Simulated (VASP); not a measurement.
Input:

```xyz
2
Lattice="0.0000 2.2008 2.2008 2.2008 0.0000 2.2008 2.2008 2.2008 0.0000" Properties=species:S:1:pos:R:3 pbc="T T T"
Ta     0.0000     0.0000     0.0000
C      2.2008     2.2008     2.2008
```

Method: SCAN meta-GGA, VASP's PBE PAW potentials (set 64) (plane waves; VASP). Settings: 520 eV cut-off, 14×14×14 Γ-centred mesh, first-order Methfessel-Paxton smearing of 0.10 eV, potentials Ta_pv C.

Unless said otherwise, spin-orbit coupling is left out, though it shifts the bands of the heavy elements here.

**Question.** What does the run give for the energy per atom (σ→0), pressure, band gap (on the k-mesh) with the smallest direct gap where there is one?

**Answer.** 
```yaml
band gap (on the k-mesh): none (metal, semimetal or under 0.01 eV)
energy per atom (σ→0): -38.921 eV/atom
pressure: 11.27 GPa
```

Only differences to runs with the same potentials and settings are physical.

The compound is TaC in the rock salt structure. This cell is one point of a volume scan, at 0.97 of the reference volume. The electron count is odd and the run is not spin-polarised, which forces a metal.
